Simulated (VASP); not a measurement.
Consider the following.

```
CELL_PARAMETERS angstrom
      1.58000    -2.73664     0.00000
      1.58000     2.73664     0.00000
      0.00000     0.00000    12.30000
ATOMIC_POSITIONS crystal
  Mo 0.34278 0.69003 0.25370
  Mo 0.68232 0.34802 0.75017
  S  0.32003 0.66854 0.87488
  S  0.66878 0.31721 0.37656
  S  0.66217 0.33168 0.12156
  S  0.32392 0.64451 0.62313
```

Method: PBE GGA, VASP's PBE PAW potentials (set 64) (plane waves; VASP 6.6.1). Settings: 300 eV cut-off, 5×5×1 Γ-centred mesh, Fermi-Dirac smearing of 0.010 eV, potentials Mo_sv S.

At this cut-off the stress carries a Pulay error, which pulls relaxed volumes low.

Task: What does the run give for the energy per atom (σ→0), pressure, largest force?

Result: 
```yaml
energy per atom (σ→0): -7.219 eV/atom
pressure: 3.92 GPa
largest_force: 2.617 eV/Å
```

Total energies compare only between runs with the same potentials, cut-off and functional.

The structure is a typed MoS2 crystal. The cell was not relaxed at this level, atoms are displaced from their ideal sites. The k-mesh is coarse (spacing up to 0.51 per Å, 2π included), so the numbers may not be converged in it.
